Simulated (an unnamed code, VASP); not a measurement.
# Cross-check of BHNCl (H-BN-Cl chair bilayer, AA) between VASP and the unnamed code

One calculation is typed for both programs; each brings its own data sets and cutoff. How far apart do they land? The structure shown is the end of the unnamed-code relaxation below.

Main program and level: unnamed code; plane waves, with VASP 6.6.1 beside it; single point at PBE with D3(BJ).

### Step 1. The starting structure

The cell holds 8 atoms: 2 Cl, 2 N, 2 B and 2 H. Its edges and angles: a = 2.794 Å, b = 2.794 Å, c = 49.993 Å, α = 90.0°, β = 90.0°, γ = 120.0°. Vacuum lies along c.

### Step 2. The unnamed code: relaxation, PBE with D3(BJ)

The unnamed code runs on its default PAW (the set named soft_2) files.

This run makes the geometry at which the two programs are then compared.

File input.yaml:

```yaml
crystal:
  lattice:
    - [2.5575, 0.0, 0.0]
    - [-1.27875, 2.2148599702, 0.0]
    - [0.0, 0.0, 49.9933333308]
  atoms:
    - { symbol: Cl, position: [0.6666666667, 0.3333333333, 0.4050540072] }
    - { symbol: "N", position: [0.6666666667, 0.3333333333, 0.4396586211] }
    - { symbol: B, position: [0.3333333333, 0.6666666667, 0.4499933325] }
    - { symbol: H, position: [0.3333333333, 0.6666666667, 0.4729963995] }
    - { symbol: Cl, position: [0.6666666667, 0.3333333333, 0.5270036005] }
    - { symbol: "N", position: [0.6666666667, 0.3333333333, 0.5616082144] }
    - { symbol: B, position: [0.3333333333, 0.6666666667, 0.5719429257] }
    - { symbol: H, position: [0.3333333333, 0.6666666667, 0.5949459928] }
  periodic: [true, true, false]
kpoints:
  mp_grid: { grid: [12, 12, 1] }
hamiltonian:
  xc: pbe
  dispersion: d3bj
scf:
  occupations: { method: fermi_dirac, width: 0.05 }
  convergence: { dr2_threshold: 1.0e-09 }
relax:
  f_tol: 0.004
  max_steps: 90
  cell: {}
output:
  write_potential: true
  write_density: true
  volumetric_format: npy
```

Launch:

```
$ dft run input.yaml --threads 2 --pin off --max-ram 3072MiB --backend cpu --events-out ev --progress --plain --runs-dir out
```

Numbers of over 12 decimals in the logs are rounded to 6 here.

The program printed:

```text
Warning: relax.cell: scf.convergence.dr2_threshold = 1e-9 eV is looser than the 2.10531831486e-10 eV advised for a relaxation that steers and ends on the stress (1e-10 eV for each atom of the cell: 8, times the square of relax.cell.stress_2d_tol = 0.05 N/m over 19.5 Å (the atoms' height at the walk's start and 5 Å past either face), 2.565e-2 GPa, over a crystal's default 0.05). What an SCF threshold leaves in a stress goes as its square root, and in the free energy as the threshold itself, and one threshold admits the most on a small cell: [figures from the program's tests cut] Set scf.convergence.dr2_threshold to 2.10531831486e-10 eV or tighter. [rest of the remark cut]
Engine: dft, x86_64-unknown-linux-gnu
Pseudopotentials: kind: paw
Pseudopotential: Cl, paw, valence charge 7, recommended cutoff 420 eV (normal), Cl.paw
Pseudopotential: N, paw, valence charge 5, recommended cutoff 420 eV (normal), N.paw
Pseudopotential: B, paw, valence charge 3, recommended cutoff 420 eV (normal), B.paw
Pseudopotential: H, paw, valence charge 1, recommended cutoff 420 eV (normal), H.paw
Functional definition: PBE
  parameter kappa = 0.804
  parameter beta = 0.066725
  exchange = pbe_x(kappa = kappa, mu = beta*pi^2/3)
  correlation = pbe_c(beta = beta)
Crystal: 8 atoms, lattice volume = 283.187 Å³
Basis set: ecut = 420 eV, 5645 PW (Γ), exchange–correlation on 36×36×720 points (8 copies of the dense FFT grid, shifted against one another)
Bands: 24, of which v1, the nominal top of the filled ones, is band 16 counted from 1 (15 counted from 0)
Symmetry: 6 space group operations
Space group: P3m1 (ITA 156), of the structure as read, at distance tolerance 6.6e-5 Å
k-points: 19 of 144 (time reversal used)
Non-local potential: Cl, projectors of the file, l = 0: 2, l = 1: 2, l = 2: 2
Non-local potential: N, projectors of the file, l = 0: 2, l = 1: 2, l = 2: 1
Non-local potential: B, projectors of the file, l = 0: 2, l = 1: 2, l = 2: 1
Non-local potential: H, projectors of the file, l = 0: 2, l = 1: 1
PAW form: soft (Blöchl's): semilocal exchange-correlation on the pseudo side does not see the compensation charge
PAW one-centre angular grid: Cl, 110 points (default); XC on 64 Gauss nodes
PAW one-centre angular grid: N, 110 points (default); XC on 64 Gauss nodes
PAW one-centre angular grid: B, 110 points (default); XC on 64 Gauss nodes
PAW one-centre angular grid: H, 110 points (default); XC on 64 Gauss nodes
Initial density: superposition of atomic densities (neutral atoms: chi_scale 0, normalization atom), corrected by the library's trained network
Initial wavefunctions: pseudopotential atomic-orbital guess
Functional: x = pbe(κ = 0.804, μ = 0.219515), c = pbe(β = 0.066725)
SCF iter   1: F=—  HF=-3271.157440 eV  |F-HF|=—  |Δ(HF+E_count)|=         —  Δρ=4.07e-2  dr2=1.72e2  ethr=1.77e-3  ⟨swp⟩=15.1  Hψ=4319  notcnv=0  defer=15
preconditioner: auto → LDOS  [metal: Δε(μ)=0.061 eV  Ē_g=13.737 eV  σ=0.050 eV  W_gap=0.28  n_scr=30 (ndim 8)  ℏωp=12.4 eV  f_vac=0.739  D(μ)=3.12/eV (n_scr^D=22)  β→1.0]
SCF iter   2: F=—  HF=-3269.117025 eV  |F-HF|=—  |Δ(HF+E_count)|=    2.04e0  Δρ=1.63e-2  dr2=6.96e0  ethr=1.77e-3  ⟨swp⟩=7.6  Hψ=1418  notcnv=0  defer=42
SCF iter   3: F=—  HF=-3268.926539 eV  |F-HF|=—  |Δ(HF+E_count)|=   1.90e-1  Δρ=1.12e-2  dr2=2.66e0  ethr=1.77e-3  ⟨swp⟩=5.9  Hψ=1390  notcnv=0  defer=36
SCF iter   4: F=—  HF=-3268.817483 eV  |F-HF|=—  |Δ(HF+E_count)|=   1.09e-1  Δρ=4.67e-3  dr2=3.22e-1  ethr=1.77e-3  ⟨swp⟩=5.2  Hψ=1157  notcnv=0  defer=36
SCF iter   5: F=—  HF=-3268.794657 eV  |F-HF|=—  |Δ(HF+E_count)|=   2.28e-2  Δρ=1.39e-3  dr2=3.63e-2  ethr=1.01e-3  ⟨swp⟩=4.9  Hψ=897  notcnv=0  defer=38
SCF iter   6: F=—  HF=-3268.795661 eV  |F-HF|=—  |Δ(HF+E_count)|=   1.00e-3  Δρ=8.77e-4  dr2=5.10e-3  ethr=1.13e-4  ⟨swp⟩=6.1  Hψ=1158  notcnv=0  defer=36
SCF iter   7: F=—  HF=-3268.794995 eV  |F-HF|=—  |Δ(HF+E_count)|=   6.66e-4  Δρ=2.94e-4  dr2=4.24e-4  ethr=1.59e-5  ⟨swp⟩=4.4  Hψ=1015  notcnv=0  defer=32
SCF iter   8: F=—  HF=-3268.794982 eV  |F-HF|=—  |Δ(HF+E_count)|=   1.30e-5  Δρ=1.47e-4  dr2=1.92e-4  ethr=1.32e-6  ⟨swp⟩=3.4  Hψ=996  notcnv=0  defer=32
SCF iter   9: F=—  HF=-3268.794968 eV  |F-HF|=—  |Δ(HF+E_count)|=   1.38e-5  Δρ=4.06e-5  dr2=8.30e-6  ethr=5.99e-7  ⟨swp⟩=3.4  Hψ=806  notcnv=0  defer=31
[...]
SCF iter   1: F=—  HF=-3270.391725 eV  |F-HF|=—  |Δ(HF+E_count)|=         —  Δρ=3.69e-5  dr2=3.21e-7  ethr=6.89e-7  ⟨swp⟩=5.0  Hψ=5470  notcnv=0
eigensolver tolerance schedule: the retry pair's looser diagonalisation over-reported the residual by 686.43 of it (diagonalisation noise at 0.18 of the residual, at the tolerance the schedule requests for it); recorded, not acted on — ethr = c·dr2/N_el stays at c = 1.0e-1
preconditioner: auto → LDOS  [metal: Δε(μ)=0.128 eV  Ē_g=13.211 eV  σ=0.050 eV  W_gap=0.46  n_scr=28 (ndim 8)  ℏωp=11.4 eV  f_vac=0.754  D(μ)=0.43/eV (n_scr^D=6)  β→1.0]
SCF iter   2: F=—  HF=-3270.392295 eV  |F-HF|=—  |Δ(HF+E_count)|=   5.70e-4  Δρ=7.57e-6  dr2=1.73e-7  ethr=1.00e-9  ⟨swp⟩=4.0  Hψ=1344  notcnv=0
SCF iter   3: F=—  HF=-3270.392291 eV  |F-HF|=—  |Δ(HF+E_count)|=   4.09e-6  Δρ=4.25e-6  dr2=5.92e-8  ethr=5.41e-10  ⟨swp⟩=2.1  Hψ=784  notcnv=0
SCF iter   4: F=—  HF=-3270.392294 eV  |F-HF|=—  |Δ(HF+E_count)|=   3.16e-6  Δρ=6.90e-7  dr2=2.53e-9  ethr=1.85e-10  ⟨swp⟩=3.3  Hψ=963  notcnv=0
SCF iter   5: F=—  HF=-3270.392294 eV  |F-HF|=—  |Δ(HF+E_count)|=   5.54e-7  Δρ=2.74e-7  dr2=1.20e-9  ethr=3.13e-12  ⟨swp⟩=19.1  Hψ=4063  notcnv=0
iter 6 met the thresholds in force, and the SCF goes on: an eigenvalue changes by 7.26 meV, over its tolerance of 1.12 meV (output.eigenvalues, Limitations)
SCF iter   6: F=-3270.392295 eV  HF=-3270.392295 eV  |F-HF|=3.84e-8  |Δ(HF+E_count)|=   7.82e-8  Δρ=9.31e-8  dr2=1.69e-10  ethr=3.13e-12  ⟨swp⟩=11.8  Hψ=2917  notcnv=0
iter 7 met the thresholds in force, and the SCF goes on: an eigenvalue changes by 1.55 meV, over its tolerance of 1.04 meV (output.eigenvalues, Limitations)
SCF iter   7: F=-3270.392295 eV  HF=-3270.392295 eV  |F-HF|=5.09e-9  |Δ(HF+E_count)|=   3.34e-8  Δρ=3.61e-8  dr2=1.81e-11  ethr=1.00e-12  ⟨swp⟩=9.5  Hψ=2930  notcnv=0
Mixer restart at iter 7: flushing history
SCF iter   8: F=-3270.392295 eV  HF=-3270.392295 eV  |F-HF|=9.24e-10  |Δ(HF+E_count)|=   5.28e-9  Δρ=1.61e-7  dr2=8.70e-10  ethr=1.00e-12  ⟨swp⟩=8.0  Hψ=2850  notcnv=0
SCF 11 converged in 8 iterations: F = -3270.392295 eV  dr2 = 8.70e-10
relax step  11: F+E_penalty+E_count = -3270.39229456 eV  Δ(F+E_penalty+E_count) = -1.703e-3 eV  max|allowed force component| = 1.087e-3 eV/Å  Δτ_max = 0.0000 Å  P = +0.014 N/m  Ω = 337.985 Å³  fix = [c, alpha, beta]  reactions: c +0.000 N/m  stress off target by 1.37e-2 N/m on what of the cell is left free  SCF on the basis re-selected at this cell (its energy is not comparable with the rows above)  (8 SCF iters)
basis re-selected at this cell: Δ(F+E_penalty+E_count) = -1.703e-3 eV, ΔP = +0.009 N/m vs the last step (what re-selecting the basis moved, of the pressure what is left beyond the Pulay correction that the steps carried, after the strain that the cell walked since its last selection, with what the two solves' SCF thresholds leave and, on support functions, any second-order correction that the steps lacked; it is no m [...]
WARN: The output density's exchange-correlation potential varies sharply where the density is thin. Do not read a vacuum level from v_tot or v_xc, or from such a field of the output density. On a cell that repeats whose density bears no net charge and no dipole along the vacuum's axis use v_es (v_loc + v_h of the components); under efield.dipole_correction with no amplitude use v_es + v_field, which holds any externa [...]
SCF converged after 8 iterations
an eigenvalue changed by more than its tolerance at an iteration that met the thresholds in force, so the SCF went on 2 times, its first undamped step at iteration 7: the last check found none over its tolerance
Free energy (F): -3270.392295 eV
Harris-Foulkes:  -3270.392295 eV  (|F-HF|=9.24e-10)
Internal energy: -3270.388549 eV  (E = F + TS)
E sigma→0 (E₀):  -3270.390422 eV
Entropy (-TS):   -0.003746 eV (-0.468 meV/atom)
Fermi energy:    -3.615547 eV
--- Per-component energies (eV) ---
  E_band       = -401.397729
  E_kinetic    = 707.367481
  E_local      = -123168.433992  (includes V_loc(G=0)·N_el)
  E_nonlocal   = 173.829825
  E_hartree    = 61208.546628
  E_xc         = -415.104615
  E_vxc        = -494.400119  (∫ρ·V_xc dr)
  E_paw        = -1729.841555  (= ΣΔE_a)
  E_vpaw       = -36.847572  (= ΣTr[D̂ρ^β])
  E_aug_tail   = -0.002313  (compensation charges beyond the density's cutoff)
  E_ewald      = 59954.320093
  E_disp       = -1.070101  (pairwise vdW)
  E_smearing   = -0.003746  (= −TS)
  E_closure    = 0.000000  (closes the sum)
  Σ components = -3270.392295   (vs F -3270.392295, Δ=0.00e0)
--- Forces (eV/Å), atoms counted from 1 ---
  atom   1  Cl     0.00000000     0.00000000     0.00010348
  atom   2  N      0.00000000     0.00000000     0.00067180
  atom   3  B      0.00000000    -0.00000000    -0.00071233
  atom   4  H     -0.00000000     0.00000000     0.00002699
  atom   5  Cl     0.00000000    -0.00000000    -0.00078204
  atom   6  N     -0.00000000     0.00000000    -0.00017653
  atom   7  B      0.00000000    -0.00000000     0.00108760
  atom   8  H      0.00000000     0.00000000    -0.00021514
  max |Σ_I F_I| component: 3.83e-6 eV/Å
--- 2D stress c σ (N/m, compression-positive) ---
        0.013739       0.000000      -0.000000
        0.000000       0.013739      -0.000000
       -0.000000      -0.000000       0.000000
  P = ½ c Tr σ = 0.0137 N/m
--- Band table (eV; the first three rows and the last of 19) ---
  k-point 0: bands = [... 12 lower, -3.9026, -3.9026, -3.6326, -3.6326, -3.6261, -2.5208, -0.6678, -0.6228, ... 4 higher]
  k-point 1: bands = [... 12 lower, -4.5120, -4.2324, -4.0339, -3.7643, -3.4986, -2.4319, -0.4538, -0.2370, ... 4 higher]
  k-point 2: bands = [... 12 lower, -5.7998, -5.5225, -4.3695, -4.1006, -3.3078, -2.3549, 0.0393, 0.2674, ... 4 higher]
  k-point 18: bands = [... 12 lower, -9.0149, -8.7357, -7.9188, -7.3362, -2.4072, -1.9240, 1.2218, 2.0414, ... 4 higher]
  the weakly bound empty levels are not read free of the cell's end (no_gap_told)
--- Relaxed structure (9 steps of the walk, 9 accepted, 2 SCFs on fresh bases) ---
  F+E_penalty+E_count = -3270.39229456 eV   max|allowed force component| = 1.087e-3 eV/Å   (the final SCF, on the basis selected at the relaxed cell)
  cell:  # Å, volume = 337.9846 Å³
    - [2.794005, 0, 0]
    - [-1.397002, 2.419679, 0]
    - [0, 0, 49.9933333308]
  atoms:
    - { symbol: Cl, position: [0.666667, 0.333333, 0.407746] }
    - { symbol: N, position: [0.666667, 0.333333, 0.443832] }
    - { symbol: B, position: [0.333333, 0.666667, 0.453166] }
    - { symbol: H, position: [0.333333, 0.666667, 0.477263] }
    - { symbol: Cl, position: [0.666667, 0.333333, 0.522543] }
    - { symbol: N, position: [0.666667, 0.333333, 0.558580] }
    - { symbol: B, position: [0.333333, 0.666667, 0.568017] }
    - { symbol: H, position: [0.333333, 0.666667, 0.592057] }
```

Run time: 65 s. Hardware: 2 threads of Intel Xeon Platinum 8375C at 2.90GHz (Ice Lake), shared host; peak memory 0.65 GiB.

[end of part 1 of 2]

[Lines on the potential files, build, host, timing and source positions are cut from VASP's logs without a mark.]

[Logs are printed without paths, hosts, clocks, repeated set-up lines and the standing remarks that a program may print on its own settings, such as how far it seeks lower states.]

[Hosts, paths, dates, database ids (printed as entryN), source tags and the programs' standing remarks are cut or masked in the printed files.]
